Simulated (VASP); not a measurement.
These are PBE GGA, VASP's PBE PAW potentials (set 64) (plane waves; VASP) values and carry that method's errors.

VASP input:

File KPOINTS:
```
K-points
0
gamma
 2 3 3
0 0 0
```

INCAR:
```
ALGO = Normal
EDIFF = 1E-6
ENCUT = 300
GGA = PE
ISIF = 2
ISMEAR = 0
LASPH = T
LCHARG = F
LMAXMIX = 4
LREAL = F
LWAVE = F
NELM = 100
PREC = Accurate
SIGMA = 0.05
SYSTEM = GeSe
```

File POSCAR:
```
GeSe
1
   10.7464240000     0.0000000000     0.0000000000
    0.0000000000     3.8238200000     0.0000000000
    0.0000000000     0.0000000000     4.3700800000
Ge Se
4 4
Direct
  0.1210000000   0.2500000000   0.1110000000
  0.8790000000   0.7500000000   0.8890000000
  0.3790000000   0.7500000000   0.6110000000
  0.6210000000   0.2500000000   0.3890000000
  0.8540000000   0.2500000000   0.5000000000
  0.1460000000   0.7500000000   0.5000000000
  0.6460000000   0.7500000000   0.0000000000
  0.3540000000   0.2500000000   0.0000000000
```

POTCAR, in this order: Ge_d Se (PBE.64 set). Program: vasp_std.

At this cut-off the stress carries a Pulay error, which pulls relaxed volumes low.

Q: Predict the energy per atom (σ→0), pressure.

A: 
- energy per atom (σ→0): -4.203 eV/atom
- pressure: 3.15 GPa

OSZICAR:
```
...
DAV:   6    -0.336366875288E+02    0.33894E+00   -0.67704E-01  1072   0.426E+00    0.440E+00
DAV:   7    -0.336251873375E+02    0.11500E-01   -0.30659E-01   960   0.201E+00    0.110E+00
DAV:   8    -0.336221504360E+02    0.30369E-02   -0.33081E-02  1000   0.128E+00    0.215E-01
DAV:   9    -0.336225772141E+02   -0.42678E-03   -0.41923E-03   880   0.413E-01    0.753E-02
DAV:  10    -0.336226388927E+02   -0.61679E-04   -0.34822E-04  1048   0.908E-02    0.331E-02
DAV:  11    -0.336226652634E+02   -0.26371E-04   -0.58591E-05  1032   0.592E-02    0.920E-03
DAV:  12    -0.336226647826E+02    0.48081E-06   -0.73634E-06   808   0.157E-02
   1 F= -.33622665E+02 E0= -.33622665E+02  d E =-.141875E-14
```

The structure comes from a measured GeSe entry (Pnma) of the Crystallography Open Database, whose conditions weren't checked. The entry's cell was scaled uniformly before the run, so the pressure is not that of the measured cell. The cell was not relaxed at this level. The k-mesh is coarse (spacing up to 0.55 per Å, 2π included), so the numbers may not be converged in it.
